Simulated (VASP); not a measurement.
Computed with HSE06 screened hybrid, VASP's PBE PAW potentials (set 64) (plane waves; VASP 6.6.1).

The input files of a VASP run:

File KPOINTS:
```
Automatic
0
G
1 1 1
```

**INCAR**
```
SYSTEM = C32Si31
PREC = Normal
ENCUT = 400
EDIFF = 1E-5
NELM = 50
ALGO = Normal
LREAL = Auto
LASPH = .TRUE.
ISMEAR = 0
SIGMA = 0.05
GGA = PE
LWAVE = .FALSE.
LCHARG = .FALSE.
NELMIN = 4
ISYM = 0
NELECT = 251.0
ISPIN = 2
NUPDOWN = 3
MAGMOM = 63*0.0476
LORBIT = 10
HFSCREEN = 0.2
AEXX = 0.25
LHFCALC = .TRUE.
PRECFOCK = Fast
ISIF = 0
```

POSCAR:
```
C32Si31
1.0
  8.7583314356   0.0000000000   0.0000000000
  0.0000000000   8.7583314356   0.0000000000
  0.0000000000   0.0000000000   8.7583314356
Si C
31 32
Cart
  4.3729408441   8.7578271957   0.0040686426
  6.5726344951   2.1850510775   0.0079825780
  6.5718873078   0.0009558370   2.1921342292
  8.7576981662   8.7559168766   0.0035208878
  2.1887873493   2.1855248428   0.0027658075
  4.3801550887   4.3769270296   0.0063730121
  6.5680170441   6.5659571511   0.0024476953
  2.1881743178   8.7562227508   2.1913496605
  4.3692418758   2.1932416676   2.2005103277
  6.5718591839   4.3826268230   2.1907034988
  4.3802839229   8.7581729238   4.3831561677
  6.5722840480   2.1846086486   4.3901649892
  6.5680335255   8.7545889936   6.5713255038
  0.0005165953   4.3719801795   0.0044261568
  2.1874149021   6.5714876459   0.0062411598
  8.7582481465   2.1859568160   2.1922282148
  2.1931878459   4.3677488036   2.1960775006
  4.3840896885   6.5719185462   2.1873799625
  0.0012083703   8.7578334351   4.3768428796
  2.1955889092   2.1935501010   4.3724808346
  6.5667470545   6.5642061679   4.3509911071
  2.1895916952   0.0008580721   6.5745642874
  4.3860406883   2.1842658099   6.5755359709
  6.5697310460   4.3455788936   6.5722979720
  0.0031694010   6.5710778401   2.1909736548
  0.0027215989   4.3771592594   4.3834025764
  2.1846417289   6.5706059219   4.3867609884
  0.0046133977   2.1841443353   6.5767798309
  2.1859531611   4.3819752145   6.5760391633
  4.3489105357   6.5632850875   6.5702701099
  8.7580116479   6.5657175573   6.5710372645
  5.4769468300   1.0875211814   1.0929092299
  7.6711560646   3.2814687215   1.0899824337
  7.6704934347   1.0854910869   3.2868709786
  1.0931861867   1.0931500043   1.0978119406
  3.2799373063   3.2798491633   1.0966676830
  5.4740967988   5.4751170052   1.0954544430
  7.6605826058   7.6620730382   1.0959819967
  3.2797234331   1.0926352036   3.2843671783
  5.5968650658   3.1701927044   3.1757214449
  7.6660945390   5.4745085876   3.2793341086
  5.4749255849   1.0908293942   5.4796151800
  7.6678123929   3.2744513502   5.4795051973
  7.6609212572   1.0903635227   7.6666023471
  1.0865803238   5.4781416118   1.0906418249
  3.2819277956   7.6725808104   1.0883266169
  1.0919715182   3.2807075183   3.2839433925
  3.1667499585   5.5991818389   3.1690977588
  5.4732405590   7.6660550714   3.2801132156
  1.0890263532   1.0878933107   5.4811930556
  3.1701755153   3.1692675049   5.6018850769
  5.5922869686   5.5874569494   5.5954479082
  7.6638176102   7.6632948324   5.4796662095
  3.2832629840   1.0855915231   7.6747237954
  5.4748774184   3.2755227157   7.6716026370
  7.6642341004   5.4762815874   7.6690256802
  1.0844396177   7.6722011516   3.2859766041
  1.0913446512   5.4745851573   5.4786762080
  3.2765846187   7.6642335075   5.4771497211
  1.0850711206   3.2812635576   7.6764392925
  3.2750992837   5.4736796080   7.6705335154
  5.4751020793   7.6630200862   7.6683959474
  1.0913759298   7.6628139519   7.6651732326
```

POTCAR, in this order: Si C (PBE.64 set). Program: vasp_gam. Read from the step before: WAVECAR.

Output of the run:

**OUTCAR**
```
 ion  position               nearest neighbor table
   1  0.499  1.000  0.000-  46 1.88  54 1.88  32 1.89  62 1.90  18 3.09   5 3.09  22 3.09  23 3.09
                            15 3.09   8 3.09   2 3.10  13 3.10  30 3.10   7 3.10   3 3.10   9 3.10
   2  0.750  0.249  0.001-  33 1.89  32 1.89  44 1.90  55 1.90  24 3.08   3 3.09  16 3.09   4 3.09
                            14 3.09  23 3.10  28 3.10  10 3.10  13 3.10   6 3.10   1 3.10   9 3.11
   3  0.750  0.000  0.250-  34 1.89  49 1.89  32 1.89  38 1.89  21 3.08   2 3.09  16 3.09  19 3.09
                             4 3.09  18 3.09  25 3.10  12 3.10  11 3.10   7 3.10   1 3.10   9 3.11
   4  1.000  1.000  0.000-  63 1.89  38 1.90  35 1.90  44 1.90  28 3.09  25 3.09  15 3.09   2 3.09
                             3 3.09   8 3.09  16 3.10   5 3.10  22 3.10   7 3.10  13 3.10  31 3.10
   5  0.250  0.250  0.000-  36 1.89  54 1.89  35 1.90  60 1.90  28 3.09   1 3.09  22 3.09  14 3.09
                            17 3.09   8 3.09   4 3.10   9 3.10  16 3.10  29 3.10   6 3.10  23 3.10
   6  0.500  0.500  0.001-  37 1.89  36 1.90  55 1.90  61 1.90  18 3.09  10 3.09  17 3.09   7 3.09
                             9 3.10  30 3.10  23 3.10  24 3.10   5 3.10  29 3.10   2 3.10  15 3.10
   7  0.750  0.750  0.000-  56 1.89  37 1.89  38 1.89  62 1.90  18 3.09  10 3.09   6 3.09  13 3.10
                             4 3.10  31 3.10  25 3.10   3 3.10  14 3.10   1 3.10  24 3.12  30 3.12
   8  0.250  1.000  0.250-  39 1.89  46 1.89  57 1.90  35 1.90  15 3.09  25 3.09   1 3.09  19 3.09
                             5 3.09  16 3.09   9 3.09   4 3.09  20 3.09  18 3.10  27 3.10  11 3.10
   9  0.499  0.250  0.251-  40 1.85  39 1.89  36 1.89  32 1.92  20 3.07  17 3.08  11 3.09   8 3.09
                             6 3.10   5 3.10   1 3.10  10 3.11  12 3.11   3 3.11   2 3.11
  10  0.750  0.500  0.250-  40 1.84  41 1.89  37 1.90  33 1.91  21 3.07   7 3.09  14 3.09   6 3.09
                            18 3.10  25 3.10   2 3.10  26 3.10  16 3.10   9 3.11  12 3.11
  11  0.500  1.000  0.500-  42 1.89  49 1.90  59 1.90  39 1.90  13 3.09   9 3.09  12 3.09  23 3.09
                            20 3.10  21 3.10  18 3.10  22 3.10  30 3.10   3 3.10  27 3.10   8 3.10
  12  0.750  0.249  0.501-  40 1.84  43 1.89  42 1.89  34 1.91  24 3.07  13 3.09  23 3.09  19 3.09
                            11 3.09  28 3.10  26 3.10   3 3.10  16 3.10   9 3.11  10 3.11
  13  0.750  1.000  0.750-  53 1.89  42 1.89  62 1.89  44 1.90  12 3.09  23 3.09  11 3.09   7 3.10
                            31 3.10   4 3.10  28 3.10   2 3.10  19 3.10   1 3.10  30 3.12  21 3.12
  14  0.000  0.499  0.001-  60 1.88  33 1.88  45 1.89  56 1.90  29 3.09   2 3.09  10 3.09  28 3.09
                            16 3.09   5 3.09  24 3.10  17 3.10   7 3.10  31 3.10  25 3.10  15 3.10
  15  0.250  0.750  0.001-  46 1.89  45 1.89  61 1.89  63 1.90  30 3.08  25 3.09   8 3.09   1 3.09
                             4 3.09  22 3.10  18 3.10  29 3.10  31 3.10  14 3.10   6 3.10  17 3.11
  16  1.000  0.250  0.250-  47 1.89  35 1.89  34 1.90  33 1.90   2 3.09  19 3.09   3 3.09  14 3.09
                            17 3.09  20 3.09   8 3.09   4 3.10   5 3.10  26 3.10  10 3.10  12 3.10
  17  0.250  0.499  0.251-  48 1.85  36 1.89  47 1.89  45 1.92   9 3.08  20 3.08  16 3.09   5 3.09
                             6 3.09  26 3.10  14 3.10  25 3.11  27 3.11  15 3.11  18 3.11
  18  0.501  0.750  0.250-  48 1.84  49 1.89  37 1.89  46 1.91  21 3.07   7 3.09   1 3.09   3 3.09
                             6 3.09  10 3.10  15 3.10   8 3.10  11 3.10  17 3.11  27 3.11
  19  0.000  1.000  0.500-  57 1.88  34 1.89  50 1.89  53 1.90  27 3.09  16 3.09   3 3.09  12 3.09
                             8 3.09  25 3.09  28 3.10  13 3.10  22 3.10  31 3.10  21 3.10  20 3.10
  20  0.251  0.250  0.499-  51 1.85  39 1.89  47 1.89  50 1.92   9 3.07  17 3.08  16 3.09  26 3.09
                             8 3.09  11 3.10  19 3.10  29 3.11  23 3.11  22 3.11  28 3.11
  21  0.750  0.749  0.497-  52 1.86  41 1.88  49 1.89  53 1.92  10 3.07  18 3.07   3 3.08  25 3.08
                            11 3.10  26 3.10  19 3.10  13 3.12  31 3.12  30 3.14  24 3.14
  22  0.250  0.000  0.751-  54 1.89  59 1.89  50 1.89  63 1.90  30 3.08  28 3.09   1 3.09   5 3.09
                            27 3.09   4 3.10  15 3.10  23 3.10  11 3.10  31 3.10  19 3.10  20 3.11
  23  0.501  0.249  0.751-  51 1.84  55 1.89  42 1.89  54 1.91  24 3.07  13 3.09  12 3.09   1 3.09
                            11 3.09   2 3.10  22 3.10   6 3.10   5 3.10  20 3.11  29 3.11
  24  0.750  0.496  0.750-  52 1.86  43 1.88  55 1.88  56 1.92  12 3.07  23 3.07   2 3.08  28 3.08
                            14 3.10  26 3.10   6 3.10  31 3.12   7 3.12  30 3.14  21 3.14
  25  0.000  0.750  0.250-  45 1.89  57 1.89  41 1.89  38 1.90  21 3.08  15 3.09   8 3.09   4 3.09
                            19 3.09  27 3.10   3 3.10  10 3.10   7 3.10  14 3.10  26 3.10  17 3.11
  26  0.000  0.500  0.500-  58 1.89  47 1.90  43 1.90  41 1.90  27 3.09  29 3.09  31 3.09  20 3.09
                            17 3.10  24 3.10  12 3.10  21 3.10  10 3.10  16 3.10  25 3.10  28 3.10
  27  0.249  0.750  0.501-  48 1.84  59 1.89  58 1.89  57 1.91  30 3.07  31 3.09  19 3.09  26 3.09
                            22 3.09  25 3.10  29 3.10   8 3.10  11 3.10  17 3.11  18 3.11
  28  0.001  0.249  0.751-  50 1.89  60 1.89  43 1.90  44 1.90  24 3.08  22 3.09   5 3.09   4 3.09
                            14 3.09  12 3.10  29 3.10   2 3.10  13 3.10  19 3.10  26 3.10  20 3.11
  29  0.250  0.500  0.751-  51 1.84  61 1.89  58 1.90  60 1.91  30 3.07  31 3.09  14 3.09  26 3.09
                            27 3.10  15 3.10  28 3.10   5 3.10   6 3.10  20 3.11  23 3.11
  30  0.497  0.749  0.750-  52 1.86  61 1.88  59 1.89  62 1.92  29 3.07  27 3.07  22 3.08  15 3.08
                             6 3.10  11 3.10   1 3.10   7 3.12  13 3.12  21 3.14  24 3.14
  31  1.000  0.750  0.750-  58 1.89  56 1.89  63 1.90  53 1.90  27 3.09  29 3.09  26 3.09  13 3.10
                             7 3.10   4 3.10  15 3.10  22 3.10  14 3.10  19 3.10  24 3.12  21 3.12
  32  0.625  0.124  0.125-   2 1.89   3 1.89   1 1.89   9 1.92
  33  0.876  0.375  0.124-  14 1.88   2 1.89  16 1.90  10 1.91
  34  0.876  0.124  0.375-  19 1.89   3 1.89  16 1.90  12 1.91
  35  0.125  0.125  0.125-  16 1.89   5 1.90   4 1.90   8 1.90
  36  0.374  0.374  0.125-  17 1.89   5 1.89   9 1.89   6 1.90
  37  0.625  0.625  0.125-   7 1.89  18 1.89   6 1.89  10 1.90
  38  0.875  0.875  0.125-   3 1.89   7 1.89   4 1.90  25 1.90
  39  0.374  0.125  0.375-  20 1.89   9 1.89   8 1.89  11 1.90
  40  0.639  0.362  0.363-  10 1.84  12 1.84   9 1.85
  41  0.875  0.625  0.374-  21 1.88  10 1.89  25 1.89  26 1.90
  42  0.625  0.125  0.626-  23 1.89  13 1.89  12 1.89  11 1.89
  43  0.875  0.374  0.626-  24 1.88  12 1.89  28 1.90  26 1.90
...
```

**OSZICAR**
```
       N       E                     dE             d eps       ncg     rms          rms(c)
DAV:   1    -0.549084086271E+03   -0.54908E+03   -0.10019E+01   632   0.785E+00    0.147E+01
DAV:   2    -0.549285533219E+03   -0.20145E+00   -0.53673E-01   716   0.149E+00    0.107E+01
DAV:   3    -0.549308761400E+03   -0.23228E-01   -0.14743E-01   816   0.667E-01    0.631E+00
DAV:   4    -0.549312516591E+03   -0.37552E-02   -0.44033E-02   824   0.384E-01    0.366E+00
DAV:   5    -0.549313174559E+03   -0.65797E-03   -0.17509E-02   792   0.259E-01    0.208E+00
DAV:   6    -0.549313754411E+03   -0.57985E-03   -0.67712E-03   730   0.132E-01    0.120E+00
DAV:   7    -0.549314136729E+03   -0.38232E-03   -0.41044E-03   804   0.710E-02    0.696E-01
DAV:   8    -0.549314655174E+03   -0.51845E-03   -0.37825E-03   740   0.568E-02    0.405E-01
DAV:   9    -0.549315243345E+03   -0.58817E-03   -0.36866E-03   762   0.498E-02    0.241E-01
DAV:  10    -0.549315864987E+03   -0.62164E-03   -0.36753E-03   740   0.461E-02    0.153E-01
DAV:  11    -0.549316498432E+03   -0.63345E-03   -0.36596E-03   730   0.433E-02    0.110E-01
DAV:  12    -0.549317131566E+03   -0.63313E-03   -0.36369E-03   748   0.426E-02    0.913E-02
DAV:  13    -0.549317758461E+03   -0.62690E-03   -0.35982E-03   730   0.424E-02    0.841E-02
DAV:  14    -0.549318374600E+03   -0.61614E-03   -0.35382E-03   756   0.423E-02    0.813E-02
DAV:  15    -0.549318975640E+03   -0.60104E-03   -0.34509E-03   736   0.419E-02    0.798E-02
DAV:  16    -0.549319558086E+03   -0.58245E-03   -0.33472E-03   740   0.414E-02    0.786E-02
DAV:  17    -0.549320119187E+03   -0.56110E-03   -0.32270E-03   728   0.408E-02    0.774E-02
DAV:  18    -0.549320656561E+03   -0.53737E-03   -0.30937E-03   746   0.402E-02    0.760E-02
DAV:  19    -0.549321168003E+03   -0.51144E-03   -0.29448E-03   720   0.393E-02    0.744E-02
DAV:  20    -0.549321652140E+03   -0.48414E-03   -0.27908E-03   754   0.384E-02    0.727E-02
DAV:  21    -0.549322108097E+03   -0.45596E-03   -0.26292E-03   728   0.374E-02    0.708E-02
DAV:  22    -0.549322535563E+03   -0.42747E-03   -0.24678E-03   738   0.363E-02    0.688E-02
DAV:  23    -0.549322934376E+03   -0.39881E-03   -0.23023E-03   720   0.351E-02    0.666E-02
DAV:  24    -0.549323304793E+03   -0.37042E-03   -0.21395E-03   738   0.341E-02    0.644E-02
DAV:  25    -0.549323647646E+03   -0.34285E-03   -0.19818E-03   712   0.328E-02    0.620E-02
DAV:  26    -0.549323963991E+03   -0.31634E-03   -0.18293E-03   730   0.316E-02    0.597E-02
DAV:  27    -0.549324254738E+03   -0.29075E-03   -0.16809E-03   720   0.303E-02    0.574E-02
DAV:  28    -0.549324521167E+03   -0.26643E-03   -0.15410E-03   722   0.290E-02    0.550E-02
DAV:  29    -0.549324764690E+03   -0.24352E-03   -0.14085E-03   690   0.278E-02    0.526E-02
DAV:  30    -0.549324986795E+03   -0.22210E-03   -0.12852E-03   706   0.267E-02    0.504E-02
DAV:  31    -0.549325188878E+03   -0.20208E-03   -0.11693E-03   688   0.254E-02    0.480E-02
DAV:  32    -0.549325372352E+03   -0.18347E-03   -0.10614E-03   714   0.244E-02    0.459E-02
DAV:  33    -0.549325538653E+03   -0.16630E-03   -0.96232E-04   680   0.231E-02    0.436E-02
DAV:  34    -0.549325689199E+03   -0.15055E-03   -0.87123E-04   690   0.222E-02    0.416E-02
DAV:  35    -0.549325825238E+03   -0.13604E-03   -0.78703E-04   658   0.210E-02    0.395E-02
DAV:  36    -0.549325947978E+03   -0.12274E-03   -0.71000E-04   682   0.201E-02    0.376E-02
DAV:  37    -0.549326058633E+03   -0.11066E-03   -0.64051E-04   656   0.191E-02    0.357E-02
DAV:  38    -0.549326158263E+03   -0.99630E-04   -0.57655E-04   650   0.182E-02    0.339E-02
DAV:  39    -0.549326247882E+03   -0.89619E-04   -0.51888E-04   632   0.173E-02    0.321E-02
DAV:  40    -0.549326328390E+03   -0.80508E-04   -0.46588E-04   610   0.166E-02    0.304E-02
DAV:  41    -0.549326400668E+03   -0.72279E-04   -0.41914E-04   570   0.158E-02    0.288E-02
DAV:  42    -0.549326465492E+03   -0.64824E-04   -0.37566E-04   546   0.152E-02    0.274E-02
DAV:  43    -0.549326523703E+03   -0.58211E-04   -0.33847E-04   552   0.146E-02    0.258E-02
DAV:  44    -0.549326575974E+03   -0.52271E-04   -0.30266E-04   490   0.138E-02    0.245E-02
DAV:  45    -0.549326622767E+03   -0.46794E-04   -0.27152E-04   480   0.132E-02    0.231E-02
DAV:  46    -0.549326664777E+03   -0.42010E-04   -0.24360E-04   434   0.127E-02    0.219E-02
DAV:  47    -0.549326702469E+03   -0.37692E-04   -0.21820E-04   450   0.120E-02    0.207E-02
DAV:  48    -0.549326736261E+03   -0.33792E-04   -0.19581E-04   436   0.114E-02    0.196E-02
DAV:  49    -0.549326766484E+03   -0.30224E-04   -0.17506E-04   376   0.109E-02    0.185E-02
DAV:  50    -0.549326793470E+03   -0.26986E-04   -0.15705E-04   404   0.106E-02
   1 F= -.54932679E+03 E0= -.54932679E+03  d E =-.128184E-09  mag=     3.0000
```

File OUTCAR:
```
------------------------ aborting loop EDIFF was not reached (unconverged)  ----------------------------
  volume of cell :      671.84
      direct lattice vectors                 reciprocal lattice vectors
     8.758331436  0.000000000  0.000000000     0.114176999  0.000000000  0.000000000
     0.000000000  8.758331436  0.000000000     0.000000000  0.114176999  0.000000000
     0.000000000  0.000000000  8.758331436     0.000000000  0.000000000  0.114176999
  FREE ENERGIE OF THE ION-ELECTRON SYSTEM (eV)
  ---------------------------------------------------
  free  energy   TOTEN  =      -549.3267934699 eV

  energy  without entropy=     -549.3267934698  energy(sigma->0) =     -549.32679347

  exchange ACFDT corr.  =         0.00000000  see jH, gK, PRB 81, 115126

 total charge

# of ion       s       p       d       tot
------------------------------------------
    1        0.714   0.979   0.000   1.693
    2        0.709   0.975   0.000   1.684
    3        0.709   0.975   0.000   1.684
    4        0.708   0.974   0.000   1.682
    5        0.709   0.974   0.000   1.682
    6        0.708   0.970   0.000   1.678
    7        0.709   0.975   0.000   1.684
    8        0.709   0.974   0.000   1.682
    9        0.710   0.983   0.000   1.694
   10        0.711   0.987   0.000   1.698
   11        0.708   0.970   0.000   1.678
   12        0.711   0.986   0.000   1.697
   13        0.709   0.976   0.000   1.685
   14        0.713   0.980   0.000   1.694
   15        0.709   0.974   0.000   1.683
   16        0.709   0.974   0.000   1.682
   17        0.710   0.984   0.000   1.695
   18        0.711   0.986   0.000   1.697
   19        0.714   0.979   0.000   1.692
   20        0.711   0.983   0.000   1.694
   21        0.711   0.984   0.000   1.695
   22        0.709   0.975   0.000   1.684
   23        0.711   0.986   0.000   1.697
   24        0.710   0.985   0.000   1.696
   25        0.709   0.975   0.000   1.684
   26        0.708   0.970   0.000   1.678
   27        0.711   0.986   0.000   1.696
   28        0.709   0.975   0.000   1.684
   29        0.711   0.987   0.000   1.698
   30        0.711   0.984   0.000   1.695
   31        0.709   0.975   0.000   1.684
   32        0.838   1.693   0.000   2.531
   33        0.838   1.703   0.000   2.541
   34        0.838   1.703   0.000   2.541
   35        0.834   1.707   0.000   2.542
   36        0.835   1.707   0.000   2.542
   37        0.835   1.705   0.000   2.540
   38        0.834   1.706   0.000   2.541
   39        0.834   1.708   0.000   2.542
   40        0.870   1.606   0.000   2.476
   41        0.835   1.708   0.000   2.543
   42        0.835   1.707   0.000   2.541
   43        0.835   1.709   0.000   2.544
   44        0.834   1.706   0.000   2.540
   45        0.837   1.697   0.000   2.534
   46        0.837   1.706   0.000   2.543
   47        0.835   1.707   0.000   2.542
   48        0.870   1.608   0.000   2.478
   49        0.835   1.709   0.000   2.544
   50        0.838   1.694   0.000   2.532
   51        0.870   1.606   0.000   2.476
   52        0.878   1.562   0.000   2.440
   53        0.838   1.689   0.000   2.527
   54        0.838   1.704   0.000   2.541
   55        0.835   1.709   0.000   2.544
   56        0.838   1.691   0.000   2.529
   57        0.837   1.705   0.000   2.542
   58        0.835   1.705   0.000   2.540
   59        0.835   1.709   0.000   2.543
   60        0.838   1.703   0.000   2.541
   61        0.835   1.708   0.000   2.543
   62        0.838   1.689   0.000   2.527
   63        0.834   1.706   0.000   2.540
--------------------------------------------------
tot         48.901  84.417   0.000 133.318

 magnetization (x)

# of ion       s       p       d       tot
------------------------------------------
    1       -0.000   0.007   0.000   0.007
    2       -0.001  -0.001   0.000  -0.002
    3       -0.001  -0.001   0.000  -0.002
    4       -0.001  -0.000   0.000  -0.001
    5       -0.001  -0.001   0.000  -0.002
    6       -0.001   0.001   0.000  -0.000
    7       -0.001  -0.000   0.000  -0.001
    8       -0.001  -0.001   0.000  -0.002
    9       -0.005  -0.009   0.000  -0.014
   10       -0.005  -0.007   0.000  -0.012
   11       -0.001   0.001   0.000   0.000
   12       -0.004  -0.006   0.000  -0.011
   13       -0.001  -0.001   0.000  -0.002
   14       -0.000   0.005   0.000   0.005
   15       -0.001  -0.000   0.000  -0.001
   16       -0.001  -0.001   0.000  -0.002
   17       -0.004  -0.010   0.000  -0.015
   18       -0.004  -0.006   0.000  -0.010
   19       -0.000   0.007   0.000   0.007
   20       -0.005  -0.009   0.000  -0.014
   21        0.002   0.007   0.000   0.009
   22       -0.001  -0.001   0.000  -0.002
...
```
(Selected blocks of OUTCAR.)

**stdout**
```
...
DAV:  31    -0.549325188878E+03   -0.20208E-03   -0.11693E-03   688   0.254E-02    0.480E-02
DAV:  32    -0.549325372352E+03   -0.18347E-03   -0.10614E-03   714   0.244E-02    0.459E-02
DAV:  33    -0.549325538653E+03   -0.16630E-03   -0.96232E-04   680   0.231E-02    0.436E-02
DAV:  34    -0.549325689199E+03   -0.15055E-03   -0.87123E-04   690   0.222E-02    0.416E-02
DAV:  35    -0.549325825238E+03   -0.13604E-03   -0.78703E-04   658   0.210E-02    0.395E-02
DAV:  36    -0.549325947978E+03   -0.12274E-03   -0.71000E-04   682   0.201E-02    0.376E-02
DAV:  37    -0.549326058633E+03   -0.11066E-03   -0.64051E-04   656   0.191E-02    0.357E-02
DAV:  38    -0.549326158263E+03   -0.99630E-04   -0.57655E-04   650   0.182E-02    0.339E-02
DAV:  39    -0.549326247882E+03   -0.89619E-04   -0.51888E-04   632   0.173E-02    0.321E-02
DAV:  40    -0.549326328390E+03   -0.80508E-04   -0.46588E-04   610   0.166E-02    0.304E-02
DAV:  41    -0.549326400668E+03   -0.72279E-04   -0.41914E-04   570   0.158E-02    0.288E-02
DAV:  42    -0.549326465492E+03   -0.64824E-04   -0.37566E-04   546   0.152E-02    0.274E-02
DAV:  43    -0.549326523703E+03   -0.58211E-04   -0.33847E-04   552   0.146E-02    0.258E-02
DAV:  44    -0.549326575974E+03   -0.52271E-04   -0.30266E-04   490   0.138E-02    0.245E-02
DAV:  45    -0.549326622767E+03   -0.46794E-04   -0.27152E-04   480   0.132E-02    0.231E-02
DAV:  46    -0.549326664777E+03   -0.42010E-04   -0.24360E-04   434   0.127E-02    0.219E-02
DAV:  47    -0.549326702469E+03   -0.37692E-04   -0.21820E-04   450   0.120E-02    0.207E-02
DAV:  48    -0.549326736261E+03   -0.33792E-04   -0.19581E-04   436   0.114E-02    0.196E-02
DAV:  49    -0.549326766484E+03   -0.30224E-04   -0.17506E-04   376   0.109E-02    0.185E-02
DAV:  50    -0.549326793470E+03   -0.26986E-04   -0.15705E-04   404   0.106E-02

 -----------------------------------------------------------------------------
|                                                                             |
|           W    W    AA    RRRRR   N    N  II  N    N   GGGG   !!!           |
|           W    W   A  A   R    R  NN   N  II  NN   N  G    G  !!!           |
|           W    W  A    A  R    R  N N  N  II  N N  N  G       !!!           |
|           W WW W  AAAAAA  RRRRR   N  N N  II  N  N N  G  GGG   !            |
|           WW  WW  A    A  R   R   N   NN  II  N   NN  G    G                |
|           W    W  A    A  R    R  N    N  II  N    N   GGGG   !!!           |
|                                                                             |
|     The electronic self-consistency was not achieved in the given           |
|     number of steps (NELM). The forces and other quantities evaluated       |
|     might not be reliable so examine the results carefully. If you find     |
|     spurious results, we suggest increasing NELM, if you were close to      |
|     convergence or switching to a different ALGO or adjusting the           |
|     density mixing parameters otherwise.                                    |
|                                                                             |
 -----------------------------------------------------------------------------

   1 F= -.54932679E+03 E0= -.54932679E+03  d E =-.128184E-09  mag=     3.0000
```

Convergence was not reached.

The cell is charged, with a uniform compensating background. The supercell is sampled at Γ alone, which is coarse: total energies, pressure and levels can be off, energies of defects by several tenths of an eV.

The cell is a supercell with a defect, built from SiC (zinc blende): vac_Si, charge +1. The cell's shape comes from a PBE relaxation.
